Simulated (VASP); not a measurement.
Given:

```
C
1.0
    2.52667     0.00000     0.00000
    0.00000     2.52667     0.00000
    0.00000     0.00000    29.31925
C
16
Direct
  0.25000   0.50000   0.27149
  0.25000   0.00000   0.30195
  0.75000   0.00000   0.33242
  0.75000   0.50000   0.36289
  0.25000   0.50000   0.39336
  0.25000   0.00000   0.42383
  0.75000   0.00000   0.45430
  0.75000   0.50000   0.48477
  0.25000   0.50000   0.51523
  0.25000   0.00000   0.54570
  0.75000   0.00000   0.57617
  0.75000   0.50000   0.60664
  0.25000   0.50000   0.63711
  0.25000   0.00000   0.66758
  0.75000   0.00000   0.69805
  0.75000   0.50000   0.72851
```

Calculation: PBE GGA, VASP's PBE PAW potentials (set 64) (plane waves; VASP). Numerical set-up: PREC = Normal, EDIFF = 1E-5, 450 eV cut-off, 11×11×1 Γ-centred mesh, first-order Methfessel-Paxton smearing of 0.10 eV, potentials C.

Q: The ions are relaxed. Which structure does the run end with?

A: 
```
C
1.0
    2.52667     0.00000     0.00000
    0.00000     2.52667     0.00000
    0.00000     0.00000    29.31925
C
16
Direct
  0.25000   0.50000   0.27377
  0.25000   0.00000   0.30071
  0.75000   0.00000   0.33237
  0.75000   0.50000   0.36251
  0.25000   0.50000   0.39313
  0.25000   0.00000   0.42362
  0.75000   0.00000   0.45417
  0.75000   0.50000   0.48471
  0.25000   0.50000   0.51529
  0.25000   0.00000   0.54583
  0.75000   0.00000   0.57638
  0.75000   0.50000   0.60687
  0.25000   0.50000   0.63749
  0.25000   0.00000   0.66763
  0.75000   0.00000   0.69929
  0.75000   0.50000   0.72623
```

Q: How much energy does the relaxation gain?

A: The energy (σ→0) changes by -15.2 meV/atom, in 11 ionic steps.

The cell is a thin slab with vacuum, built from C (diamond): bare, unreconstructed (100) face, run without spin polarisation. The 1×1 surface cell keeps the surface atoms from pairing into dimers, as they do in the 2×1 reconstruction of the real clean surface, so the energy gained here is only that of shifting the layers along the normal.
